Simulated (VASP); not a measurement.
Calculation: optB86b-vdW, VASP's PBE PAW potentials (set 64) (plane waves; VASP).

The input files of a VASP run:

### POSCAR
```
Li2Se
1
    0.0000000000     2.9854506504     2.9854506504
    2.9854506504     0.0000000000     2.9854506504
    2.9854506504     2.9854506504     0.0000000000
Li Se
2 1
Direct
  0.2500000000   0.2500000000   0.2500000000
  0.7500000000   0.7500000000   0.7500000000
  0.0000000000   1.0000000000   0.0000000000
```

### KPOINTS
```
kpoints
0
gamma
6 6 6
0 0 0
```

### INCAR
```
SYSTEM = Li2Se
PREC = Accurate
ENCUT = 520
EDIFF = 1E-6
NELM = 100
ALGO = Normal
LREAL = .FALSE.
LASPH = .TRUE.
ISMEAR = 0
SIGMA = 0.05
GGA = MK
PARAM1 = 0.1234
PARAM2 = 1.0
LUSE_VDW = .TRUE.
AGGAC = 0.0
LMAXMIX = 4
LWAVE = .FALSE.
LCHARG = .FALSE.
IBRION = 2
ISIF = 3
NSW = 60
EDIFFG = -0.02
```

POTCAR, in this order: Li_sv Se (PBE.64 set). Program: vasp_std.

What VASP printed:

File OSZICAR:
```
       N       E                     dE             d eps       ncg     rms          rms(c)
DAV:   1     0.397688632646E+02    0.39769E+02   -0.57858E+03   320   0.117E+03
DAV:   2    -0.216418178850E+01   -0.41933E+02   -0.40015E+02   416   0.192E+02
DAV:   3    -0.782472943448E+01   -0.56605E+01   -0.56386E+01   540   0.535E+01
DAV:   4    -0.808426048314E+01   -0.25953E+00   -0.25944E+00   482   0.123E+01
DAV:   5    -0.808743335881E+01   -0.31729E-02   -0.31728E-02   492   0.141E+00    0.273E+00
DAV:   6    -0.788789954329E+01    0.19953E+00   -0.36939E-01   342   0.270E+00    0.167E+00
DAV:   7    -0.787441325165E+01    0.13486E-01   -0.17429E-01   448   0.205E+00    0.736E-01
DAV:   8    -0.788211824381E+01   -0.77050E-02   -0.22159E-02   390   0.111E+00    0.216E-01
DAV:   9    -0.788205271298E+01    0.65531E-04   -0.15217E-03   440   0.235E-01    0.111E-01
DAV:  10    -0.788236924096E+01   -0.31653E-03   -0.58028E-04   358   0.169E-01    0.493E-02
DAV:  11    -0.788237292253E+01   -0.36816E-05   -0.21984E-05   416   0.424E-02    0.250E-02
DAV:  12    -0.788237846760E+01   -0.55451E-05   -0.20605E-05   374   0.296E-02    0.715E-03
DAV:  13    -0.788237782355E+01    0.64405E-06   -0.14462E-06   320   0.102E-02
   1 F= -.78823778E+01 E0= -.78823778E+01  d E =-.788238E+01
       N       E                     dE             d eps       ncg     rms          rms(c)
DAV:   1    -0.788308835758E+01   -0.70989E-03   -0.96403E-03   330   0.707E-01    0.136E-01
DAV:   2    -0.788269010981E+01    0.39825E-03   -0.14851E-03   392   0.297E-01    0.748E-02
DAV:   3    -0.788260774827E+01    0.82362E-04   -0.31560E-04   336   0.105E-01    0.327E-02
DAV:   4    -0.788260456880E+01    0.31795E-05   -0.16338E-05   534   0.315E-02    0.117E-02
DAV:   5    -0.788260423753E+01    0.33127E-06   -0.33202E-06   436   0.181E-02
   2 F= -.78826042E+01 E0= -.78826042E+01  d E =-.226414E-03
```

OUTCAR:
```
------------------------ aborting loop because EDIFF is reached ----------------------------------------
  FORCE on cell =-STRESS in cart. coord.  units (eV):
  Direction    XX          YY          ZZ          XY          YZ          ZX
  --------------------------------------------------------------------------------------
  Total        0.0294782      0.0294782      0.0294782     -0.0000000      0.0000000      0.0000000
  in kB        0.8839569      0.8839569      0.8839569     -0.0000000      0.0000000      0.0000000
  external PRESSURE =       0.8839569 kB  Pullay stress =       0.0000000 kB
  volume of cell :       53.43
      direct lattice vectors                 reciprocal lattice vectors
     0.000000000  2.989396213  2.989396213    -0.167257856  0.167257856  0.167257856
     2.989396213  0.000000000  2.989396213     0.167257856 -0.167257856  0.167257856
     2.989396213  2.989396213 -0.000000000     0.167257856  0.167257856 -0.167257856
 POSITION                                       TOTAL-FORCE (eV/Angst)
 -----------------------------------------------------------------------------------
      1.49470      1.49470      1.49470        -0.000000     -0.000000      0.000000
      4.48409      4.48409      4.48409        -0.000000     -0.000000     -0.000000
      5.97879      2.98940      2.98940         0.000000      0.000000     -0.000000
 -----------------------------------------------------------------------------------
    total drift:                                0.000000     -0.000000      0.000000
  FREE ENERGIE OF THE ION-ELECTRON SYSTEM (eV)
  ---------------------------------------------------
  free  energy   TOTEN  =        -7.8826042375 eV

  energy  without entropy=       -7.8826042375  energy(sigma->0) =       -7.88260424

 reached required accuracy - stopping structural energy minimisation
```
(Selected blocks of OUTCAR.)

CONTCAR:
```
Li2Se
   1.00000000000000
     0.0000000000000000    2.9893962129335234    2.9893962129335234
     2.9893962129335234    0.0000000000000000    2.9893962129335234
     2.9893962129335234    2.9893962129335234   -0.0000000000000000
  Li              Se
     2     1
Direct
     0.2500000000000000    0.2500000000000000    0.2500000000000000
     0.7500000000000000    0.7500000000000000    0.7500000000000000
     0.0000000000000000    1.0000000000000000    1.0000000000000000
```

The compound is Li2Se in the antifluorite structure. This run relaxes it. Symmetry was kept, so distortions that lower it aren't found. The start is the result of an earlier pass.
